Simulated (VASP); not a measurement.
Data:

```yaml
crystal:
  lattice:
    - [4.64831, 0.00000, 0.00000]
    - [0.00000, 4.64831, 0.00000]
    - [0.00000, 0.00000, 4.64831]
  atoms:
    - { symbol: Mg, position: [0.00000, 0.00000, 0.00000] }
    - { symbol: Sn, position: [0.50000, 0.50000, 0.00000] }
    - { symbol: Sn, position: [0.00000, 0.50000, 0.50000] }
    - { symbol: Sn, position: [0.50000, 0.00000, 0.50000] }
```

Calculation: PBEsol GGA with spin-orbit coupling, VASP's PBE PAW potentials (set 64) (plane waves; VASP). Numerical set-up: 400 eV cut-off, 6×6×6 Γ-centred mesh, Gaussian smearing of 0.050 eV, potentials Mg Sn_d.

Question: The job: MgSn₃ (space group Pm-3m), 4 atoms, PBEsol+SOC, static run followed by bands along Γ–X–M–Γ–R–X and R–M (8 k-points per segment), 400 eV, 6×6×6 Γ-centred mesh. Roughly how much core time does it take on a busy server core?

Answer: About 3 core-minutes (one run on a shared machine, a rough figure). The self-consistent part had 20 irreducible k-points, 52 bands, up to 3712 plane-wave coefficients per band (both spinor components) and 12 electronic steps; the band path comes on top and is in the time.

The structure comes from a computed database's MgSn3 entry (Pm-3m); how it stands against other phases isn't given here. It was relaxed first.
